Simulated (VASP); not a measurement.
Output of a VASP run:

OSZICAR:
```
       N       E                     dE             d eps       ncg     rms          rms(c)
DAV:   1    -0.414124410049E+02   -0.41412E+02   -0.30360E-04  2356   0.161E-01    0.105E-01
DAV:   2    -0.414153749810E+02   -0.29340E-02   -0.89739E-03  2476   0.752E-01    0.537E-01
DAV:   3    -0.414125541783E+02    0.28208E-02   -0.74348E-03  2460   0.637E-01    0.162E-01
DAV:   4    -0.414123004453E+02    0.25373E-03   -0.77693E-04  2450   0.257E-01    0.123E-02
DAV:   5    -0.414123037157E+02   -0.32703E-05   -0.26728E-05  2248   0.266E-02    0.430E-03
DAV:   6    -0.414123037450E+02   -0.29386E-07   -0.64466E-07  1394   0.649E-03
   1 F= -.41412304E+02 E0= -.41415217E+02  d E =0.873913E-02
```

**OUTCAR**
```
------------------------ aborting loop because EDIFF is reached ----------------------------------------
  FORCE on cell =-STRESS in cart. coord.  units (eV):
  Direction    XX          YY          ZZ          XY          YZ          ZX
  --------------------------------------------------------------------------------------
  Total       -2.8631026     -2.8631026     -0.6860268      0.0000000      0.0000000     -0.0000000
  in kB      -23.5093816    -23.5093816     -5.6330728      0.0000000      0.0000000     -0.0000000
  external PRESSURE =     -17.5506120 kB  Pullay stress =       0.0000000 kB
  volume of cell :      195.12
      direct lattice vectors                 reciprocal lattice vectors
     2.708052010  0.000000000  0.000000000     0.369269126  0.000000000  0.000000000
     0.000000000  2.708052010  0.000000000     0.000000000  0.369269126  0.000000000
     0.000000000  0.000000000 26.606778347     0.000000000  0.000000000  0.037584408
 POSITION                                       TOTAL-FORCE (eV/Angst)
 -----------------------------------------------------------------------------------
      0.00000      1.35403      8.59265         0.000000      0.000000     -0.009382
      1.35403      0.00000     10.42180         0.000000      0.000000      0.001024
      0.00000      1.35403     12.33685         0.000000      0.000000      0.012969
      1.35403      0.00000     14.26993         0.000000      0.000000     -0.012969
      0.00000      1.35403     16.18497        -0.000000      0.000000     -0.001024
      1.35403      0.00000     18.01413         0.000000      0.000000      0.009382
 -----------------------------------------------------------------------------------
    total drift:                                0.000000      0.000000     -0.000000
  FREE ENERGIE OF THE ION-ELECTRON SYSTEM (eV)
  ---------------------------------------------------
  free  energy   TOTEN  =       -41.4123037450 eV

  energy  without entropy=      -41.4210428771  energy(sigma->0) =      -41.41521679

 total charge

# of ion       s       p       d       tot
------------------------------------------
    1        0.379   6.191   7.112  13.681
    2        0.409   6.302   7.049  13.761
    3        0.404   6.286   7.054  13.745
    4        0.404   6.286   7.054  13.745
    5        0.409   6.302   7.049  13.761
    6        0.379   6.191   7.112  13.681
--------------------------------------------------
tot          2.386  37.558  42.431  82.374
```
(Selected blocks of OUTCAR.)

File POSCAR:
```
Rh(100) slab
1
    2.7080520098     0.0000000000     0.0000000000
    0.0000000000     2.7080520098     0.0000000000
    0.0000000000     0.0000000000    26.6067783466
Rh
6
Direct
  0.0000000000   0.5000000000   0.3229496765
  0.5000000000   0.0000000000   0.3916973498
  0.0000000000   0.5000000000   0.4636731782
  0.5000000000   0.0000000000   0.5363268218
  0.0000000000   0.5000000000   0.6083026502
  0.5000000000   0.0000000000   0.6770503235
```

Reconstruct the remaining input files.

This is not unique; one that fits is the input of the run itself, PBE GGA, plane waves, VASP's PBE PAW potentials (set 64).

INCAR:
```
ALGO = Normal
DIPOL = 0.5 0.5 0.5
EDIFF = 1E-6
ENCUT = 400
GGA = PE
IDIPOL = 3
ISMEAR = 1
LASPH = .TRUE.
LCHARG = .FALSE.
LDIPOL = .TRUE.
LMAXMIX = 4
LORBIT = 11
LREAL = .FALSE.
LVHAR = .TRUE.
LWAVE = .FALSE.
NELM = 100
NELMIN = 4
PREC = Normal
SIGMA = 0.1
SYSTEM = Rh(100) slab
```

KPOINTS:
```
Automatic mesh
0
Gamma
10 10 1
0 0 0
```

POTCAR, in this order: Rh_pv (PBE.64 set). Program: vasp_std. Read from the step before: WAVECAR.

The cell is a thin slab with vacuum, built from Rh (fcc): (100) face.
